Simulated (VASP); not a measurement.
All values below come from PBE GGA, VASP's PBE PAW potentials (set 64) (plane waves; VASP).

Input for VASP

### INCAR
```
# general
SYSTEM = Si(100) slab
PREC   = Normal
ENCUT  = 400
LREAL  = .FALSE.
LASPH  = .TRUE.

# electronic loop
EDIFF  = 1E-6
NELM   = 100
NELMIN = 4
ALGO   = Normal

# smearing
ISMEAR = 1
SIGMA  = 0.1

# functional
GGA    = PE

# output
LWAVE  = .FALSE.
LCHARG = .FALSE.
LORBIT = 11
LVHAR  = .TRUE.

# other
LDIPOL = .TRUE.
IDIPOL = 3
DIPOL  = 0.5 0.5 0.5
```

**POSCAR**
```
Si(100) slab
3.8668410
  1.0000000540   0.0000000000   0.0000000000
  0.0000000000   1.0000000540   0.0000000000
  0.0000000000   0.0000000000   8.1485889473
Si
12
Cartesian
  0.2500000135   0.5000000270   2.1339795114
  0.2500000135   1.0000000540   2.4837123735
  0.7500000405   0.0000000000   2.8365835914
  0.7500000405   0.5000000270   3.1878666135
  0.2500000135   0.5000000270   3.5426358455
  0.2500000135   0.0000000000   3.8969451704
  0.7500000405   0.0000000000   4.2516437770
  0.7500000405   0.5000000270   4.6059531018
  0.2500000135   0.5000000270   4.9607223339
  0.2500000135   0.0000000000   5.3120053559
  0.7500000405   0.0000000000   5.6648765738
  0.7500000405   0.5000000270   6.0146094360
```

File KPOINTS:
```
kpoints
0
G
 7 7 1
0 0 0
```

POTCAR, in this order: Si (PBE.64 set). Program: vasp_std. Read from the step before: WAVECAR.

Output of the run:

File OUTCAR:
```
 ion  position               nearest neighbor table
   1  0.250  0.500  0.262-   2 2.36   2 2.36
   2  0.250  0.000  0.305-   1 2.36   1 2.36   3 2.37   3 2.37
   3  0.750  0.000  0.348-   4 2.36   4 2.36   2 2.37   2 2.37
   4  0.750  0.500  0.391-   3 2.36   3 2.36   5 2.37   5 2.37
   5  0.250  0.500  0.435-   6 2.37   6 2.37   4 2.37   4 2.37
   6  0.250  0.000  0.478-   5 2.37   5 2.37   7 2.37   7 2.37
   7  0.750  0.000  0.522-   8 2.37   8 2.37   6 2.37   6 2.37
   8  0.750  0.500  0.565-   7 2.37   7 2.37   9 2.37   9 2.37
   9  0.250  0.500  0.609-  10 2.36  10 2.36   8 2.37   8 2.37
  10  0.250  0.000  0.652-   9 2.36   9 2.36  11 2.37  11 2.37
  11  0.750  0.000  0.695-  12 2.36  12 2.36  10 2.37  10 2.37
  12  0.750  0.500  0.738-  11 2.36  11 2.36
  LATTYP: Found a simple tetragonal cell.
 ALAT       =     3.8668412087
 C/A-ratio  =     8.1485885075
 Subroutine PRICEL returns:
 Original cell was already a primitive cell.
 Subroutine GETGRP returns: Found  8 space group operations
The static configuration has the point symmetry C_2h.
 The point group associated with its full space group is D_2h.
The dynamic configuration has the point symmetry C_2h.
 Subroutine INISYM returns: Found  8 space group operations
 Subroutine IBZKPT returns following result:
 Found     16 irreducible k-points:

 Following reciprocal coordinates:
            Coordinates               Weight
  0.000000  0.000000  0.000000      1.000000
  0.142857  0.000000  0.000000      2.000000
  0.000000  0.142857  0.000000      2.000000
  0.285714  0.000000  0.000000      2.000000
  0.000000  0.285714  0.000000      2.000000
  0.428571  0.000000  0.000000      2.000000
  0.000000  0.428571  0.000000      2.000000
  0.142857  0.142857  0.000000      4.000000
  0.285714  0.142857  0.000000      4.000000
 -0.142857  0.285714  0.000000      4.000000
  0.428571  0.142857  0.000000      4.000000
 -0.142857  0.428571  0.000000      4.000000
...
```

File OSZICAR:
```
       N       E                     dE             d eps       ncg     rms          rms(c)
DAV:   1    -0.610655231498E+02   -0.61066E+02   -0.24547E-04  1359   0.910E-02    0.148E-02
DAV:   2    -0.610654817527E+02    0.41397E-04   -0.42150E-04  1325   0.113E-01    0.909E-03
DAV:   3    -0.610654724559E+02    0.92968E-05   -0.40657E-05  1050   0.365E-02    0.257E-03
DAV:   4    -0.610654730981E+02   -0.64219E-06   -0.93152E-06  1267   0.114E-02
   1 F= -.61065473E+02 E0= -.61066875E+02  d E =0.420537E-02
```

**OUTCAR**
```
------------------------ aborting loop because EDIFF is reached ----------------------------------------
  FORCE on cell =-STRESS in cart. coord.  units (eV):
  Direction    XX          YY          ZZ          XY          YZ          ZX
  --------------------------------------------------------------------------------------
  Total       -3.5813046     -0.1828547     -0.4482806      0.0000000      0.0000000      0.0000000
  in kB      -12.1786863     -0.6218210     -1.5244357      0.0000000      0.0000000      0.0000000
  external PRESSURE =      -4.7749810 kB  Pullay stress =       0.0000000 kB
  volume of cell :      471.14
      direct lattice vectors                 reciprocal lattice vectors
     3.866841209  0.000000000  0.000000000     0.258609016  0.000000000  0.000000000
     0.000000000  3.866841209  0.000000000     0.000000000  0.258609016  0.000000000
     0.000000000  0.000000000 31.509297834     0.000000000  0.000000000  0.031736664
 POSITION                                       TOTAL-FORCE (eV/Angst)
 -----------------------------------------------------------------------------------
      0.96671      1.93342      8.25176         0.000000      0.000000     -0.005310
      0.96671      0.00000      9.60412        -0.000000      0.000000      0.027965
      2.90013      0.00000     10.96862         0.000000      0.000000      0.013047
      2.90013      1.93342     12.32697         0.000000      0.000000      0.001865
      0.96671      1.93342     13.69881         0.000000      0.000000      0.006118
      0.96671      0.00000     15.06887        -0.000000      0.000000     -0.014222
      2.90013      0.00000     16.44043         0.000000      0.000000      0.014222
      2.90013      1.93342     17.81049         0.000000     -0.000000     -0.006118
      0.96671      1.93342     19.18232         0.000000      0.000000     -0.001865
      0.96671      0.00000     20.54068        -0.000000      0.000000     -0.013047
      2.90013      0.00000     21.90518         0.000000      0.000000     -0.027965
      2.90013      1.93342     23.25754         0.000000      0.000000      0.005310
 -----------------------------------------------------------------------------------
    total drift:                                0.000000      0.000000      0.000000
  FREE ENERGIE OF THE ION-ELECTRON SYSTEM (eV)
  ---------------------------------------------------
  free  energy   TOTEN  =       -61.0654730981 eV

  energy  without entropy=      -61.0696784709  energy(sigma->0) =      -61.06687489

 total charge

# of ion       s       p       d       tot
------------------------------------------
    1        0.860   0.721   0.000   1.582
    2        0.759   0.920   0.000   1.679
    3        0.760   0.906   0.000   1.665
    4        0.756   0.920   0.000   1.676
    5        0.754   0.920   0.000   1.675
    6        0.753   0.923   0.000   1.676
    7        0.753   0.923   0.000   1.676
    8        0.754   0.920   0.000   1.675
    9        0.756   0.920   0.000   1.676
   10        0.760   0.906   0.000   1.665
   11        0.759   0.920   0.000   1.679
   12        0.860   0.721   0.000   1.582
--------------------------------------------------
tot          9.284  10.621   0.000  19.905
```
(Selected blocks of OUTCAR.)

File OUTCAR:
```
 val. band max:        0.2597741279   @ k =   0.2857   0.0000   0.0000

 cond. band min:       0.2706639346   @ k =   0.0000   0.1429   0.0000


 Fermi energy:         0.2648375316

 k-point     1 :       0.0000    0.0000    0.0000
  band No.  band energies     occupation
      1     -11.3547      2.00000
      2     -10.9886      2.00000
      3     -10.4358      2.00000
      4      -9.6988      2.00000
      5      -8.7980      2.00000
      6      -7.7398      2.00000
      7      -6.5368      2.00000
      8      -5.2294      2.00000
      9      -3.8573      2.00000
     10      -2.4564      2.00000
     11      -2.3472      2.00000
     12      -2.3384      2.00000
     13      -2.0252      2.00000
     14      -1.9981      2.00000
     15      -1.5484      2.00000
     16      -1.4921      2.00000
     17      -1.0888      2.00000
     18      -0.9520      2.00000
     19      -0.8292      2.00000
     20      -0.3147      2.00000
     21      -0.1080      2.00000
     22       0.1710      2.03512
     23       0.2175      1.71012
     24       0.6044     -0.00002
     25       1.1081     -0.00000
     26       1.1112     -0.00000
     27       1.5433     -0.00000
     28       1.5549     -0.00000
     29       2.1262     -0.00000
     30       2.1575     -0.00000
     31       2.2460     -0.00000

 k-point     2 :       0.1429    0.0000    0.0000
  band No.  band energies     occupation
      1     -11.1816      2.00000
      2     -10.8207      2.00000
      3     -10.2776      2.00000
      4      -9.5582      2.00000
      5      -8.6912      2.00000
      6      -7.7666      2.00000
      7      -6.4521      2.00000
      8      -5.3131      2.00000
      9      -4.2260      2.00000
     10      -3.2826      2.00000
     11      -3.0174      2.00000
     12      -2.5733      2.00000
     13      -2.2111      2.00000
     14      -2.1977      2.00000
     15      -1.8988      2.00000
     16      -1.7058      2.00000
     17      -1.4400      2.00000
...
```

The cell is a thin slab with vacuum, built from Si (diamond): (100) face. Both faces are unreconstructed (1×1), and the run is without spin polarisation. The real surface forms rows of dimers, which a 1×1 cell can't hold, so the metallic bands here belong to the undimerised surface with its dangling bonds.
